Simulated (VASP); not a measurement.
Calculation: PBE GGA with D3 dispersion (Becke-Johnson damping), VASP's PBE PAW potentials (set 64) (plane waves; VASP).

The input files of a VASP run:

### KPOINTS
```
Automatic mesh
0
Gamma
8 8 8
0 0 0
```

INCAR:
```
ALGO=Normal
EDIFF=1E-7
ENCUT=520
GGA=PE
ISIF=2
ISMEAR=0
IVDW=12
LASPH=.TRUE.
LCHARG=.FALSE.
LMAXMIX=4
LREAL=.FALSE.
LWAVE=.FALSE.
NELM=100
PREC=Accurate
SIGMA=0.05
SYSTEM=AgCl
```

File POSCAR:
```
AgCl
1
    0.0000000000     2.6965167713     2.6965167713
    2.6965167713     0.0000000000     2.6965167713
    2.6965167713     2.6965167713     0.0000000000
Ag Cl
1 1
Direct
  0.0000000000   0.0000000000   0.0000000000
  0.5000000000   0.5000000000   0.5000000000
```

POTCAR, in this order: Ag Cl (PBE.64 set). Program: vasp_std.

What VASP printed:

File OUTCAR:
```
 ion  position               nearest neighbor table
   1  0.000  0.000  0.000-   2 2.70   2 2.70   2 2.70   2 2.70   2 2.70   2 2.70
   2  0.500  0.500  0.500-   1 2.70   1 2.70   1 2.70   1 2.70   1 2.70   1 2.70
  LATTYP: Found a face centered cubic cell.
 ALAT       =     5.3930335426
 Subroutine PRICEL returns:
 Original cell was already a primitive cell.
 Subroutine GETGRP returns: Found 48 space group operations
The static configuration has the point symmetry O_h .
The dynamic configuration has the point symmetry O_h .
 Subroutine INISYM returns: Found 48 space group operations
 Subroutine IBZKPT returns following result:
 Found     29 irreducible k-points:

 Following reciprocal coordinates:
            Coordinates               Weight
  0.000000  0.000000  0.000000      1.000000
  0.125000  0.000000  0.000000      8.000000
  0.250000  0.000000  0.000000      8.000000
  0.375000  0.000000  0.000000      8.000000
  0.500000  0.000000  0.000000      4.000000
  0.125000  0.125000  0.000000      6.000000
  0.250000  0.125000  0.000000     24.000000
  0.375000  0.125000  0.000000     24.000000
  0.500000  0.125000  0.000000     24.000000
 -0.375000  0.125000  0.000000     24.000000
 -0.250000  0.125000  0.000000     24.000000
 -0.125000  0.125000  0.000000     12.000000
  0.250000  0.250000  0.000000      6.000000
  0.375000  0.250000  0.000000     24.000000
  0.500000  0.250000  0.000000     24.000000
 -0.375000  0.250000  0.000000     24.000000
 -0.250000  0.250000  0.000000     12.000000
  0.375000  0.375000  0.000000      6.000000
  0.500000  0.375000  0.000000     24.000000
 -0.375000  0.375000  0.000000     12.000000
  0.500000  0.500000  0.000000      3.000000
  0.375000  0.250000  0.125000     24.000000
  0.500000  0.250000  0.125000     48.000000
 -0.375000  0.250000  0.125000     24.000000
  0.500000  0.375000  0.125000     24.000000
 -0.375000  0.375000  0.125000     48.000000
 -0.250000  0.375000  0.125000     24.000000
 -0.375000  0.500000  0.125000     12.000000
 -0.250000  0.500000  0.250000      6.000000
   k-points           NKPTS =     29   k-points in BZ     NKDIM =     29   number of bands    NBANDS=     13
   number of dos      NEDOS =    301   number of ions     NIONS =      2
   total plane-waves  NPLWV =  21952
   dimension x,y,z NGX =    28 NGY =   28 NGZ =   28
   dimension x,y,z NGXF=    56 NGYF=   56 NGZF=   56
   ions per type =               1   1
   PREC   = accura    normal or accurate (medium, high low for compatibility)
   ISTART =      0    job   : 0-new  1-cont  2-samecut
   ICHARG =      2    charge: 1-file 2-atom 10-const
   ISPIN  =      1    spin polarized calculation?
   LNONCOLLINEAR =      F non collinear calculations
   LSORBIT =      F    spin-orbit coupling
   INIWAV =      1    electr: 0-lowe 1-rand  2-diag
   ENCUT  =  520.0 eV  38.22 Ry    6.18 a.u.   7.09  7.09  7.09*2*pi/ulx,y,z
   NELM   =    100;   NELMIN=  2; NELMDL= -5     # of ELM steps
   EDIFF  = 0.1E-06   stopping-criterion for ELM
   LREAL  =      F    real-space projection
   NLSPLINE    = F    spline interpolate recip. space projectors
   LMAXMIX     =    4 max onsite mixed and CHGCAR
   VOSKOWN=      0    Vosko Wilk Nusair interpolation
   EDIFFG = 0.1E-05   stopping-criterion for IOM
   NSW    =      0    number of steps for IOM
   NBLOCK =      1;   KBLOCK =      1    inner block; outer block
   IBRION =     -1    ionic relax: 0-MD 1-quasi-New 2-CG
   NFREE  =      0    steps in history (QN), initial steepest desc. (CG)
   ISIF   =      2    stress and relaxation
   ISYM   =      2    0-nonsym 1-usesym 2-fastsym
   TEIN   =    0.0    initial temperature
   TEBEG  =    0.0;   TEEND  =   0.0 temperature during run
   SMASS  =  -3.00    Nose mass-parameter (am)
...
```

**OSZICAR**
```
       N       E                     dE             d eps       ncg     rms          rms(c)
DAV:   1     0.105031005904E+03    0.10503E+03   -0.88872E+03   778   0.126E+03
DAV:   2    -0.109206972502E+01   -0.10612E+03   -0.99734E+02   879   0.261E+02
DAV:   3    -0.544593095606E+01   -0.43539E+01   -0.43395E+01   854   0.562E+01
DAV:   4    -0.548178358941E+01   -0.35853E-01   -0.35845E-01   869   0.571E+00
DAV:   5    -0.548227103128E+01   -0.48744E-03   -0.48744E-03   869   0.667E-01    0.815E+00
DAV:   6    -0.531472527471E+01    0.16755E+00   -0.31847E-01   809   0.800E+00    0.526E+00
DAV:   7    -0.531066738438E+01    0.40579E-02   -0.10591E-01   764   0.261E+00    0.220E+00
DAV:   8    -0.530978354561E+01    0.88384E-03   -0.48031E-03   794   0.883E-01    0.320E-01
DAV:   9    -0.530982968549E+01   -0.46140E-04   -0.77401E-04   854   0.354E-01    0.326E-02
DAV:  10    -0.530986938917E+01   -0.39704E-04   -0.41264E-05   797   0.717E-02    0.180E-02
DAV:  11    -0.530988031945E+01   -0.10930E-04   -0.12145E-05   779   0.329E-02    0.581E-03
DAV:  12    -0.530988035407E+01   -0.34620E-07   -0.75501E-07   884   0.110E-02
   1 F= -.60317766E+01 E0= -.60317766E+01  d E =-.182084E-13
```

### OUTCAR
```
------------------------ aborting loop because EDIFF is reached ----------------------------------------
 Edisp (eV)   -0.72190
  FORCE on cell =-STRESS in cart. coord.  units (eV):
  Direction    XX          YY          ZZ          XY          YZ          ZX
  --------------------------------------------------------------------------------------
  Total       0.90114     0.90114     0.90114     0.00000     0.00000     0.00000
  in kB      36.81831    36.81831    36.81831     0.00000     0.00000     0.00000
  external pressure =       36.82 kB  Pullay stress =        0.00 kB
  volume of cell :       39.21
      direct lattice vectors                 reciprocal lattice vectors
     0.000000000  2.696516771  2.696516771    -0.185424398  0.185424398  0.185424398
     2.696516771  0.000000000  2.696516771     0.185424398 -0.185424398  0.185424398
     2.696516771  2.696516771  0.000000000     0.185424398  0.185424398 -0.185424398
  FREE ENERGIE OF THE ION-ELECTRON SYSTEM (eV)
  ---------------------------------------------------
  free  energy   TOTEN  =        -6.0317766183 eV

  energy  without entropy=       -6.0317766183  energy(sigma->0) =       -6.03177662
```
(Selected blocks of OUTCAR.)

The compound is AgCl in the rock salt structure. This cell is one point of a volume scan, at 0.94 of the reference volume.
